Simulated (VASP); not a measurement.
# Nb: convergence, relaxation of the cell

Nb, Im-3m (no. 229), 1 atom in the cell. LDA; PAW potentials Nb_sv (LDA set). VASP 6.6.1.

Wanted: cell volume within 0.05 %; lattice lengths within 0.03 %; shortest distances from each atom, periodic images included within 0.002 Å.

What the run is for: cell; Accuracy asked: tight.

The series start from Plane-wave cutoff (eV): 440; Smearing width (eV): 0.1; k-point mesh: 13 × 13 × 13; Relaxation passes: 2; Ionic threshold (EDIFFG): -0.005; Electronic threshold (eV): 1e-6; Precision mode (PREC): Accurate; Relaxation algorithm: IBRION=2 POTIM=0.5. Each series keeps the choices made before it, and each single choice may use up half of a tolerance. Times cover all steps of a run.

## Plane-wave cutoff (eV)

| Plane-wave cutoff (eV) | Cell volume (Å³) | Lattice lengths, largest deviation against the largest value | Shortest distances from each atom, periodic images included, largest deviation (Å) | Time (s) |
|---|---|---|---|---|
| 300 | 17 | 0.2 % | 0.0055 | 61 |
| 340 | 17.03 | 0.12 % | 0.0035 | 66 |
| 380 | 17.03 | 0.13 % | 0.0036 | 77 |
| 440 | 17.06 | 0.075 % | 0.0021 | 91 |
| 520 | 17.09 | 0.021 % | 0.0006 | 115 |
| 620 | 17.09 | 0.0071 % | 0.0002 | 104 |
| 780 (reference) | 17.1 | 0 % | 0.0000 | 166 |

Chosen: 620, the loosest value from which every tighter one stays within half of the tolerance.

## Smearing width (eV)

| Smearing width (eV) | Cell volume (Å³) | Lattice lengths, largest deviation against the largest value | Shortest distances from each atom, periodic images included, largest deviation (Å) | Time (s) |
|---|---|---|---|---|
| 0.4 | 17.06 | 0.074 % | 0.0021 | 126 |
| 0.3 | 17.06 | 0.081 % | 0.0023 | 136 |
| 0.2 | 17.07 | 0.056 % | 0.0016 | 117 |
| 0.15 | 17.08 | 0.031 % | 0.0009 | 97 |
| 0.1 | 17.09 | 0.011 % | 0.0003 | 104 |
| 0.05 (reference) | 17.1 | 0 % | 0.0000 | 93 |

Chosen: 0.05; the next looser run is off by more than half of the tolerance, so convergence isn't shown beyond this value.

These runs use the 13 × 13 × 13 mesh.

## k-point mesh

| k-point mesh | Cell volume (Å³) | Lattice lengths, largest deviation against the largest value | Shortest distances from each atom, periodic images included, largest deviation (Å) | Time (s) |
|---|---|---|---|---|
| 5 × 5 × 5 | 17.03 | 0.28 % | 0.0079 | 20 |
| 6 × 6 × 6 | 16.69 | 0.94 % | 0.0265 | 24 |
| 8 × 8 × 8 | 17.23 | 0.11 % | 0.0031 | 33 |
| 10 × 10 × 10 | 17.08 | 0.18 % | 0.0050 | 50 |
| 13 × 13 × 13 | 17.1 | 0.14 % | 0.0039 | 93 |
| 15 × 15 × 15 (reference) | 17.17 | 0 % | 0.0000 | 105 |

Chosen: 15 × 15 × 15; the next looser run is off by more than half of the tolerance, so convergence isn't shown beyond this value.

## Relaxation passes

| Relaxation passes | Cell volume (Å³) | Lattice lengths, largest deviation against the largest value | Shortest distances from each atom, periodic images included, largest deviation (Å) | Time (s) |
|---|---|---|---|---|
| 1 | 17.17 | 0 % | 0.0000 | 98 |
| 2 | 17.17 | 0 % | 0.0000 | 105 |
| 3 (reference) | 17.17 | 0 % | 0.0000 | 132 |

Chosen: 1.

## Ionic threshold (EDIFFG)

| Ionic threshold (EDIFFG) | Cell volume (Å³) | Lattice lengths, largest deviation against the largest value | Shortest distances from each atom, periodic images included, largest deviation (Å) | Time (s) |
|---|---|---|---|---|
| -0.05 | 17.21 | 0.085 % | 0.0024 | 75 |
| -0.02 | 17.18 | 0.016 % | 0.0004 | 74 |
| -0.01 | 17.17 | 0 % | 0.0000 | 122 |
| -0.005 | 17.17 | 0 % | 0.0000 | 98 |
| -0.002 (reference) | 17.17 | 0 % | 0.0000 | 101 |

Chosen: -0.01.

## Electronic threshold (eV)

| Electronic threshold (eV) | Cell volume (Å³) | Lattice lengths, largest deviation against the largest value | Shortest distances from each atom, periodic images included, largest deviation (Å) | Time (s) |
|---|---|---|---|---|
| 0.0001 | 17.14 | 0.058 % | 0.0016 | 106 |
| 1e-5 | 17.17 | 0 % | 0.0000 | 63 |
| 1e-6 | 17.17 | 0.0075 % | 0.0002 | 122 |
| 1e-7 (reference) | 17.17 | 0 % | 0.0000 | 72 |

Chosen: 1e-5.

## Precision mode (PREC)

| Precision mode (PREC) | Cell volume (Å³) | Lattice lengths, largest deviation against the largest value | Shortest distances from each atom, periodic images included, largest deviation (Å) | Time (s) |
|---|---|---|---|---|
| Normal | 17.17 | 0 % | 0.0000 | 36 |
| Accurate (reference) | 17.17 | 0 % | 0.0000 | 63 |

Chosen: Normal.

## Relaxation algorithm

| Relaxation algorithm | Cell volume (Å³) | Lattice lengths, largest deviation against the largest value | Shortest distances from each atom, periodic images included, largest deviation (Å) | Time (s) |
|---|---|---|---|---|
| IBRION=2 POTIM=0.5 | 17.17 | 0 % | 0.0000 | 36 |
| IBRION=2 POTIM=0.2 | 17.19 | 0.039 % | 0.0011 | 30 |
| IBRION=1 POTIM=0.5 | 17.17 | 0.0039 % | 0.0001 | 33 |
| IBRION=1 POTIM=0.2 | 17.18 | 0.012 % | 0.0003 | 32 |

Chosen: IBRION=2 POTIM=0.5; no other choice that stays within half of the tolerance saves 30 % of the time.

## All choices together

| Input | Cell volume (Å³) | Lattice lengths, largest deviation against the largest value | Shortest distances from each atom, periodic images included, largest deviation (Å) | Time (s) |
|---|---|---|---|---|
| the program's defaults (naive) | 16.65 | 1 % | 0.0288 | 6.7 |
| chosen settings | 17.17 | 0.0011 % | 0.0000 | 36 |
| reference settings throughout | 17.17 | 0 % | 0.0000 | 276 |

The chosen settings stay within the tolerance of the reference run, but the reference itself isn't shown to be converged in: Smearing width (eV), k-point mesh.

Values of the reference run: Lattice lengths: 2.815, 2.815, 2.815 Å; Shortest distances from each atom, periodic images included: 2.815, 2.815, 2.815, 2.815 Å.

## The input

INCAR.step1:
```
GGA      = CA             # functional
ISMEAR   = 2              # smearing method
SIGMA    = 0.05           # smearing width, eV
LWAVE    = F              # write WAVECAR
LCHARG   = F              # write CHGCAR
NSW      = 80             # ionic steps
PREC     = Normal         # precision mode
LASPH    = T              # aspherical terms in the spheres
LREAL    = F              # projectors in reciprocal space
ALGO     = Normal         # electronic algorithm
EDIFF    = 1E-5           # SCF threshold, eV
NELM     = 120            # most SCF steps
GGA_COMPAT= F            
IBRION   = 2              # ionic algorithm
ISIF     = 3              # what is computed and relaxed
EDIFFG   = -0.01          # ionic threshold
NELMIN   = 4            
ENCUT    = 620            # plane-wave cutoff, eV
KPAR     = 2            
POTIM    = 0.5            # step
```

INCAR.step2, as INCAR.step1 but for:
```
- NSW = 80
- IBRION = 2
- ISIF = 3
- EDIFFG = -0.01
- NELMIN = 4
- POTIM = 0.5
+ ISIF = 2
```

KPOINTS:
```
Automatic mesh
0
Gamma
  15 15 15
  0 0 0
```

POSCAR.step1:
```
Nb
1.0
   -1.6639500000      1.6639500000      1.6639500000
    1.6639500000     -1.6639500000      1.6639500000
    1.6639500000      1.6639500000     -1.6639500000
Nb
1
Direct
    0.0000000000      0.0000000000      0.0000000000
```

Commands (each step's output is kept before the next begins):
```
cat potpaw_LDA.64/Nb_sv/POTCAR > POTCAR
cp INCAR.step1 INCAR
cp POSCAR.step1 POSCAR
mpirun -np 2 vasp_std > vasp.out
cp CONTCAR POSCAR
cp INCAR.step2 INCAR
mpirun -np 2 vasp_std > vasp.out
```

The chosen input took VASP 6.6.1 36 s on 2 cores (AMD EPYC 7R43 (Zen 3)), a shared host.

## An input that fails: too few ionic steps

It ends without the result that was asked for.

Changes against the starting input:
```
(steps 1 and 2)
- NSW = 80
- NELM = 120
+ NSW = 2
+ NELM = 84
```
